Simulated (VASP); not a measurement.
These are modified Becke-Johnson potential (mBJ), VASP's PBE PAW potentials (set 64) (plane waves; VASP 6.6.1) values and carry that method's errors.

VASP ran on this input.

### INCAR
```
! general
SYSTEM  = Ga4AsSb3
PREC    = Accurate
ENCUT   = 400   ! plane-wave cut-off (eV)
LREAL   = .False.
LASPH   = .True.   ! aspherical one-centre terms

! electronic loop
EDIFF   = 1E-6   ! SCF stop (eV)
NELM    = 200   ! most electronic steps
ALGO    = Normal   ! blocked Davidson
LMAXMIX = 4   ! l cut-off of mixed one-centre charges
LMIXTAU = .True.

! smearing
ISMEAR  = 0   ! Gaussian
SIGMA   = 0.05   ! width (eV)

! functional
METAGGA = MBJ

! ions
ISIF    = 0

! output
LWAVE   = .False.
LCHARG  = .False.
```

POSCAR:
```
Ga4AsSb3
1
    6.0940200228     0.0000000000     0.0000000000
    0.0000000000     6.0940200228     0.0000000000
    0.0000000000     0.0000000000     6.0940200228
Ga Sb As
4 3 1
Direct
  0.0087687668   0.9912312332   0.9912312332
  0.4912312332   0.5087687668   0.9912312332
  0.4912312332   0.9912312332   0.5087687668
  0.0087687668   0.5087687668   0.5087687668
  0.2500000000   0.2500000000   0.2500000000
  0.7500000000   0.7500000000   0.2500000000
  0.7500000000   0.2500000000   0.7500000000
  0.2500000000   0.7500000000   0.7500000000
```

### KPOINTS
```
Automatic mesh
0
Gamma
4 4 4
0 0 0
```

POTCAR, in this order: Ga_d Sb As (PBE.64 set). Program: vasp_std. Read from the step before: WAVECAR.

Output of the run:

File OUTCAR:
```
 ion  position               nearest neighbor table
   1  0.009  0.991  0.991-   8 2.55   6 2.67   5 2.67   7 2.67
   2  0.491  0.509  0.991-   8 2.55   6 2.67   5 2.67   7 2.67
   3  0.491  0.991  0.509-   8 2.55   6 2.67   5 2.67   7 2.67
   4  0.009  0.509  0.509-   8 2.55   6 2.67   5 2.67   7 2.67
   5  0.250  0.250  0.250-   1 2.67   2 2.67   3 2.67   4 2.67
   6  0.750  0.750  0.250-   1 2.67   2 2.67   3 2.67   4 2.67
   7  0.750  0.250  0.750-   1 2.67   2 2.67   3 2.67   4 2.67
   8  0.250  0.750  0.750-   1 2.55   2 2.55   3 2.55   4 2.55
  LATTYP: Found a simple cubic cell.
 ALAT       =     6.0940200228
 Subroutine PRICEL returns:
 Original cell was already a primitive cell.
 Subroutine GETGRP returns: Found 24 space group operations
The static configuration has the point symmetry C_3v.
 The point group associated with its full space group is T_d .
The dynamic configuration has the point symmetry C_3v.
 Subroutine INISYM returns: Found 24 space group operations
 Subroutine IBZKPT returns following result:
 Found     10 irreducible k-points:

 Following reciprocal coordinates:
            Coordinates               Weight
  0.000000  0.000000  0.000000      1.000000
  0.250000  0.000000  0.000000      6.000000
...
```

### OSZICAR
```
       N       E                     dE             d eps       ncg     rms          rms(c)
DAV:   1     0.145597500493E+04    0.14560E+04   -0.80175E+00  1195   0.261E+01    0.287E+00
DAV:   2     0.145611905813E+04    0.14405E+00   -0.40443E+00   900   0.109E+01    0.286E+00
DAV:   3     0.145673146720E+04    0.61241E+00   -0.18971E-01   994   0.289E+00    0.234E+00
DAV:   4     0.145847412572E+04    0.17427E+01   -0.82675E-01   871   0.425E+00    0.612E-01
DAV:   5     0.145866374963E+04    0.18962E+00   -0.30024E-01   934   0.251E+00    0.404E-01
DAV:   6     0.145881480224E+04    0.15105E+00   -0.20018E-02   970   0.579E-01    0.162E-01
DAV:   7     0.145889947765E+04    0.84675E-01   -0.64299E-03   962   0.307E-01    0.981E-02
DAV:   8     0.145893154844E+04    0.32071E-01   -0.34024E-03   908   0.227E-01    0.288E-02
DAV:   9     0.145894381594E+04    0.12267E-01   -0.12369E-03   928   0.242E-01    0.121E-02
DAV:  10     0.145893861591E+04   -0.52000E-02   -0.18951E-04   991   0.768E-02    0.199E-02
DAV:  11     0.145894548018E+04    0.68643E-02   -0.40537E-05   883   0.295E-02    0.751E-03
DAV:  12     0.145894846656E+04    0.29864E-02   -0.11668E-05   748   0.191E-02    0.406E-03
DAV:  13     0.145895188815E+04    0.34216E-02   -0.15667E-05   745   0.159E-02    0.814E-03
DAV:  14     0.145895102769E+04   -0.86046E-03   -0.13579E-06   716   0.741E-03    0.526E-03
DAV:  15     0.145895005178E+04   -0.97591E-03   -0.52078E-07   518   0.494E-03    0.177E-03
DAV:  16     0.145894906920E+04   -0.98258E-03   -0.54445E-07   515   0.366E-03    0.489E-04
DAV:  17     0.145894879165E+04   -0.27755E-03   -0.20406E-07   490   0.263E-03    0.416E-04
DAV:  18     0.145894867749E+04   -0.11416E-03   -0.57577E-08   490   0.164E-03    0.295E-04
DAV:  19     0.145894833682E+04   -0.34067E-03   -0.28818E-08   487   0.116E-03    0.170E-04
DAV:  20     0.145894819565E+04   -0.14118E-03   -0.27401E-08   487   0.123E-03    0.163E-04
DAV:  21     0.145894819130E+04   -0.43455E-05   -0.11586E-08   490   0.760E-04    0.715E-05
DAV:  22     0.145894820537E+04    0.14069E-04   -0.37509E-09   493   0.439E-04    0.105E-04
DAV:  23     0.145894820706E+04    0.16911E-05   -0.16302E-09   481   0.266E-04    0.108E-04
DAV:  24     0.145894817979E+04   -0.27273E-04   -0.10425E-09   493   0.240E-04    0.716E-05
DAV:  25     0.145894817366E+04   -0.61324E-05   -0.52183E-10   481   0.162E-04    0.748E-05
DAV:  26     0.145894817292E+04   -0.73809E-06   -0.18145E-10   493   0.100E-04
   1 F= 0.14589482E+04 E0= 0.14589482E+04  d E =-.527752E-11
```

File OUTCAR:
```
------------------------ aborting loop because EDIFF is reached ----------------------------------------
  volume of cell :      226.31
      direct lattice vectors                 reciprocal lattice vectors
     6.094020023  0.000000000  0.000000000     0.164095293  0.000000000  0.000000000
     0.000000000  6.094020023  0.000000000     0.000000000  0.164095293  0.000000000
     0.000000000  0.000000000  6.094020023     0.000000000  0.000000000  0.164095293
 POSITION                                       TOTAL-FORCE (eV/Angst)
 -----------------------------------------------------------------------------------
      0.05344      6.04058      6.04058        -0.500508      0.500508      0.500508
      2.99357      3.10045      6.04058         0.500508     -0.500508      0.500508
      2.99357      6.04058      3.10045         0.500508      0.500508     -0.500508
      0.05344      3.10045      3.10045        -0.500508     -0.500508     -0.500508
      1.52351      1.52351      1.52351         0.000000      0.000000      0.000000
      4.57052      4.57052      1.52351         0.000000      0.000000      0.000000
      4.57052      1.52351      4.57052         0.000000      0.000000      0.000000
      1.52351      4.57052      4.57052         0.000000      0.000000      0.000000
 -----------------------------------------------------------------------------------
    total drift:                               -0.000002     -0.000002      0.000000
  FREE ENERGIE OF THE ION-ELECTRON SYSTEM (eV)
  ---------------------------------------------------
  free  energy   TOTEN  =      1458.9481729177 eV

  energy  without entropy=     1458.9481729177  energy(sigma->0) =     1458.94817292

     CMBJ =    1.0000

     CMBJA=   -0.0120

     CMBJB=    1.0230

     CMBJE=    0.5000

    CMBJ =    1.2116
```
(Selected blocks of OUTCAR.)

File OUTCAR:
```
 val. band max:        4.2381899794   @ k =   0.0000   0.0000   0.0000

 cond. band min:       4.7193182721   @ k =   0.5000   0.5000   0.5000


 Fermi energy:         4.5057458693

 k-point     1 :       0.0000    0.0000    0.0000
  band No.  band energies     occupation
      1     -11.0624      2.00000
      2     -11.0477      2.00000
      3     -11.0477      2.00000
      4     -11.0090      2.00000
      5     -11.0090      2.00000
      6     -11.0090      2.00000
      7     -10.9897      2.00000
      8     -10.9897      2.00000
      9     -10.9897      2.00000
     10     -10.9821      2.00000
     11     -10.9821      2.00000
     12     -10.9821      2.00000
     13     -10.9438      2.00000
     14     -10.9438      2.00000
     15     -10.9438      2.00000
     16     -10.9342      2.00000
     17     -10.9342      2.00000
     18     -10.9290      2.00000
     19     -10.9290      2.00000
     20     -10.9290      2.00000
     21      -7.2184      2.00000
     22      -5.4857      2.00000
     23      -4.4139      2.00000
     24      -4.4139      2.00000
     25      -2.0673      2.00000
     26      -2.0672      2.00000
     27      -2.0672      2.00000
     28       1.7413      2.00000
     29       1.7413      2.00000
     30       1.7413      2.00000
     31       1.9627      2.00000
     32       1.9627      2.00000
     33       1.9627      2.00000
     34       4.2382      2.00000
     35       4.2382      2.00000
     36       4.2382      2.00000
     37       4.7488      0.00000
     38       5.8318      0.00000
     39       5.8318      0.00000
     40       5.8318      0.00000
     41       6.0683      0.00000
     42       6.0683      0.00000
     43       6.3907      0.00000

 k-point     2 :       0.2500    0.0000    0.0000
  band No.  band energies     occupation
      1     -11.0595      2.00000
      2     -11.0443      2.00000
      3     -11.0432      2.00000
      4     -11.0153      2.00000
      5     -11.0060      2.00000
...
```

mBJ is a potential without an energy functional, so only the levels count. Unless said otherwise, spin-orbit coupling is left out, though it shifts the bands of the heavy elements here.

The cell is a hypothetical ordered model of the zinc-blende GaAs–GaSb alloy, and its shape comes from a PBE relaxation. Its zone is folded: the L points of the zinc-blende primitive cell fall on (0.5, 0.5, 0.5), and the X points on Γ.
